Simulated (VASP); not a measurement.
Calculation: PBE GGA, VASP's PBE PAW potentials (set 64) (plane waves; VASP 6.6.1).

VASP ran on this input.

### KPOINTS
```
Automatic mesh
0
Gamma
3 3 3
0 0 0
```

File POSCAR:
```
CsSnI3
1
    6.4132120000     0.0000000000     0.0000000000
    0.0000000000     6.4132120000     0.0000000000
    0.0000000000     0.0000000000     6.4132120000
Cs Sn I
1 1 3
Direct
  0.5000000000   0.5000000000   0.5000000000
  0.0000000000   0.0000000000   0.0000000000
  0.5000000000   0.0000000000   0.0000000000
  0.0000000000   0.5000000000   0.0000000000
  0.0000000000   0.0000000000   0.5000000000
```

INCAR:
```
ALGO = Normal
EDIFF = 1E-6
ENCUT = 300
GGA = PE
ISIF = 2
ISMEAR = -1
LASPH = .TRUE.
LCHARG = .FALSE.
LMAXMIX = 4
LREAL = .FALSE.
LWAVE = .FALSE.
NBANDS = 86
NELM = 100
PREC = Accurate
SIGMA = 0.01
SYSTEM = CsSnI3
```

POTCAR, in this order: Cs_sv Sn_d I (PBE.64 set). Program: vasp_std.

At this cut-off the stress carries a Pulay error, which pulls relaxed volumes low.

Q: Estimate the energy per atom (σ→0), pressure.

A: 
```
Quantity                                Value
---------------------  ----------------------
energy per atom (σ→0)  -272.9 kJ/mol of atoms
pressure                            -1.14 GPa
```

### OSZICAR
```
...
DAV:   7    -0.141365917716E+02    0.31708E-01   -0.13545E-01   916   0.695E-01    0.107E+00
DAV:   8    -0.141441491468E+02   -0.75574E-02   -0.32232E-02   764   0.566E-01    0.286E-01
DAV:   9    -0.141422644539E+02    0.18847E-02   -0.21946E-03   932   0.183E-01    0.108E-01
DAV:  10    -0.141423945051E+02   -0.13005E-03   -0.74177E-04   760   0.546E-02    0.494E-02
DAV:  11    -0.141424346744E+02   -0.40169E-04   -0.11547E-04   828   0.253E-02    0.149E-02
DAV:  12    -0.141424324815E+02    0.21929E-05   -0.13228E-05   824   0.988E-03    0.963E-03
DAV:  13    -0.141424322171E+02    0.26445E-06   -0.25379E-06   762   0.451E-03
   1 F= -.14142432E+02 E0= -.14142432E+02  d E =-.900626E-12
```

The structure is a computed database's cubic CsSnI3 entry with its cell rescaled, so the pressure includes that imposed strain; how it stands against other phases isn't given here. The cell was not relaxed at this level. The run is one of a series of settings (NBANDS = 86 against the base run), some of them coarse on purpose.
